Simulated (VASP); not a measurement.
OSZICAR of a VASP run on LiF (rock salt):

File OSZICAR:
```
       N       E                     dE             d eps       ncg     rms          rms(c)
DAV:   1     0.368141585040E+02    0.36814E+02   -0.61073E+03  1908   0.125E+03
DAV:   2    -0.889924355375E+01   -0.45713E+02   -0.44168E+02  2001   0.220E+02
DAV:   3    -0.101421689788E+02   -0.12429E+01   -0.12408E+01  2407   0.359E+01
DAV:   4    -0.101536327314E+02   -0.11464E-01   -0.11452E-01  2435   0.356E+00
DAV:   5    -0.101537217953E+02   -0.89064E-04   -0.89063E-04  2394   0.201E-01    0.455E+00
DAV:   6    -0.963124016321E+01    0.52248E+00   -0.28873E+00  1861   0.132E+01    0.145E+00
DAV:   7    -0.963502304318E+01   -0.37829E-02   -0.18755E-02  2326   0.158E+00    0.871E-01
DAV:   8    -0.964186514862E+01   -0.68421E-02   -0.17518E-02  2541   0.178E+00    0.107E-01
DAV:   9    -0.964194855753E+01   -0.83409E-04   -0.85172E-04  1999   0.329E-01    0.441E-02
DAV:  10    -0.964202624679E+01   -0.77689E-04   -0.17203E-04  2018   0.126E-01    0.621E-03
DAV:  11    -0.964202942893E+01   -0.31821E-05   -0.20014E-06  2480   0.192E-02    0.176E-03
DAV:  12    -0.964202932694E+01    0.10198E-06   -0.56768E-07  2001   0.885E-03    0.975E-04
DAV:  13    -0.964202939106E+01   -0.64120E-07   -0.48338E-08  1560   0.244E-03
   1 F= -.96420294E+01 E0= -.96420294E+01  d E =-.108938E-22
```

Which electronic solver shows in the log?

It is blocked Davidson (ALGO = Normal, or the opening steps of other solvers). The INCAR had ALGO = Normal.

Can the final energy be trusted as converged?

Self-consistency was reached. It stopped with EDIFF = 1E-7, NELM = 100 (PBE GGA, plane waves, VASP's PBE PAW potentials (set 64)).

The compound is LiF in the rock salt structure. This cell was strained or had an atom moved on purpose.
